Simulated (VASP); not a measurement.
These are PBE GGA with D3 dispersion (Becke-Johnson damping), VASP's PBE PAW potentials (set 64) (plane waves; VASP) values and carry that method's errors.

Input for VASP

### INCAR
```
SYSTEM = C, 5 layers
PREC = Normal; ENCUT = 500; LREAL = .False.
LASPH = .True.; SYMPREC = 1E-4
EDIFF = 1E-6; NELM = 100; NELMIN = 4
ALGO = Normal
ISMEAR = 1; SIGMA = 0.1
GGA = PE; IVDW = 12
LWAVE = .False.; LCHARG = .False.; LORBIT = 11
LVHAR = .True.
```

File POSCAR:
```
C, 5 layers
1
    2.4676352047     0.0000000000     0.0000000000
   -1.2338176023     2.1370342704     0.0000000000
    0.0000000000     0.0000000000    29.2382226857
C
10
Direct
  1.0000000000   0.0000000000   0.2719361877
  0.6666670000   0.3333330000   0.2719000496
  0.0000000000   0.0000000000   0.5000000000
  0.0000000000   0.0000000000   0.3859598093
  0.6666670000   0.3333330000   0.5000000000
  0.3333330000   0.6666670000   0.3859668809
  1.0000000000   0.0000000000   0.7280638123
  0.0000000000   0.0000000000   0.6140401907
  0.6666670000   0.3333330000   0.7280999504
  0.3333330000   0.6666670000   0.6140331191
```

File KPOINTS:
```
kpoints
0
gamma
12 12 1
0 0 0
```

POTCAR, in this order: C (PBE.64 set). Program: vasp_std. Read from the step before: WAVECAR.

Output

OSZICAR:
```
       N       E                     dE             d eps       ncg     rms          rms(c)
DAV:   1    -0.921182126185E+02   -0.92118E+02   -0.13913E-03  1050   0.510E-01    0.700E-03
DAV:   2    -0.921182087571E+02    0.38614E-05   -0.26509E-05  1124   0.418E-02    0.580E-03
DAV:   3    -0.921182072611E+02    0.14960E-05   -0.11606E-05   904   0.242E-02    0.249E-03
DAV:   4    -0.921182065222E+02    0.73893E-06   -0.33451E-06   846   0.114E-02
   1 F= -.93540698E+02 E0= -.93539935E+02  d E =-.229033E-02
```

### OUTCAR
```
------------------------ aborting loop because EDIFF is reached ----------------------------------------
 Edisp (eV)   -1.42249
  FORCE on cell =-STRESS in cart. coord.  units (eV):
  Direction    XX          YY          ZZ          XY          YZ          ZX
  --------------------------------------------------------------------------------------
  Total      -0.30345    -0.30345     0.14366    -0.00000     0.00000    -0.00000
  in kB      -3.15317    -3.15317     1.49277    -0.00000     0.00000    -0.00000
  external pressure =       -1.60 kB  Pullay stress =        0.00 kB
  volume of cell :      154.19
      direct lattice vectors                 reciprocal lattice vectors
     2.467635205  0.000000000  0.000000000     0.405246285  0.233969107  0.000000000
    -1.233817602  2.137034270  0.000000000     0.000000000  0.467938214  0.000000000
     0.000000000  0.000000000 29.238222686     0.000000000  0.000000000  0.034201805
 POSITION                                       TOTAL-FORCE (eV/Angst)
 -----------------------------------------------------------------------------------
      0.00000      0.00000      7.95093         0.000000      0.000000     -0.012419
      1.23382      0.71234      7.94987        -0.000000     -0.000000     -0.000452
      0.00000      0.00000     14.61911        -0.000000      0.000000     -0.000000
      0.00000      0.00000     11.28478        -0.000000      0.000000      0.001888
      1.23382      0.71234     14.61911        -0.000000      0.000000     -0.000000
     -0.00000      1.42469     11.28499         0.000000      0.000000     -0.000715
      0.00000      0.00000     21.28729         0.000000      0.000000      0.012419
      0.00000      0.00000     17.95344        -0.000000      0.000000     -0.001888
      1.23382      0.71234     21.28835        -0.000000     -0.000000      0.000452
     -0.00000      1.42469     17.95324         0.000000     -0.000000      0.000715
 -----------------------------------------------------------------------------------
    total drift:                               -0.000232      0.000134      0.000000
  FREE ENERGIE OF THE ION-ELECTRON SYSTEM (eV)
  ---------------------------------------------------
  free  energy   TOTEN  =       -93.5406984675 eV

  energy  without entropy=      -93.5384081345  energy(sigma->0) =      -93.53993502

 total charge

# of ion       s       p       d       tot
------------------------------------------
    1        0.863   1.784   0.000   2.647
    2        0.863   1.785   0.000   2.648
    3        0.864   1.783   0.000   2.646
    4        0.864   1.783   0.000   2.646
    5        0.863   1.787   0.000   2.649
    6        0.863   1.787   0.000   2.649
    7        0.863   1.784   0.000   2.647
    8        0.864   1.783   0.000   2.646
    9        0.863   1.785   0.000   2.648
   10        0.863   1.787   0.000   2.649
--------------------------------------------------
tot          8.630  17.847   0.000  26.477
```
(Selected blocks of OUTCAR.)

The cell is a sheet with vacuum, built from C (graphite).
